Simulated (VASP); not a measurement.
Given:

```xyz
4
Lattice="2.2528 -3.8735 0.0000 2.2528 3.8735 0.0000 0.0000 0.0000 4.6170" Properties=species:S:1:pos:R:3 pbc="T T T"
Ga     2.2528     2.6673     4.2393
Ga     2.2528     1.2062     1.9308
Ga     2.2528    -1.2062     2.6862
Ga     2.2528    -2.6673     0.3777
```

The numbers are results of PBE GGA, VASP's PBE PAW potentials (set 64) (plane waves; VASP), not measurements. Numerical set-up: 480 eV cut-off, 8×8×6 Γ-centred mesh, first-order Methfessel-Paxton smearing of 0.10 eV, potentials Ga_d.

Each row applies one change to this cell, which was relaxed at other settings and keeps the small stress of the first row; at a fixed cut-off the stress holds a Pulay part, so it need not integrate to ΔE exactly. Stress is in GPa, positive when the cell is compressed.

```csv
change,ΔE (meV/atom),σxx,σyy,σzz,"largest shear component, with its sign (GPa)",largest force (eV/Å)
none,0.0,0.57,0.54,0.27,0.00,0.002
uniaxial strain of -2.0 % along y,…,…,…,…,…,…
uniaxial strain of +1.0 % along y,0.1,0.48,-0.71,0.09,0.00,0.052
atom 4 (Ga) moved by 0.050 Å along x,0.8,0.68,0.58,0.32,0.11,0.128
biaxial strain of -1.0 % in the xy plane with the ions relaxed,3.1,1.70,1.95,0.94,0.00,0.010
biaxial strain of +3.0 % in the yz plane,…,…,…,…,…,…
isotropic strain of +1.5 % with the ions relaxed,3.2,-1.50,-1.51,-1.70,0.00,0.009
```

Q: What belongs in the gaps?

A: 
- uniaxial strain of -2.0 % along y, ΔE (meV/atom): 5.1
- uniaxial strain of -2.0 % along y, σxx: 0.86
- uniaxial strain of -2.0 % along y, σyy: 3.50
- uniaxial strain of -2.0 % along y, σzz: 0.58
- uniaxial strain of -2.0 % along y, largest shear component, with its sign (GPa): 0.00
- uniaxial strain of -2.0 % along y, largest force (eV/Å): 0.126
- biaxial strain of +3.0 % in the yz plane, ΔE (meV/atom): 9.3
- biaxial strain of +3.0 % in the yz plane, σxx: -0.90
- biaxial strain of +3.0 % in the yz plane, σyy: -2.83
- biaxial strain of +3.0 % in the yz plane, σzz: -2.35
- biaxial strain of +3.0 % in the yz plane, largest shear component, with its sign (GPa): 0.00
- biaxial strain of +3.0 % in the yz plane, largest force (eV/Å): 0.057

Failed runs are left out, and for metals the shear rows, which the mesh's noise covers.

The compound is Ga in the alpha structure.
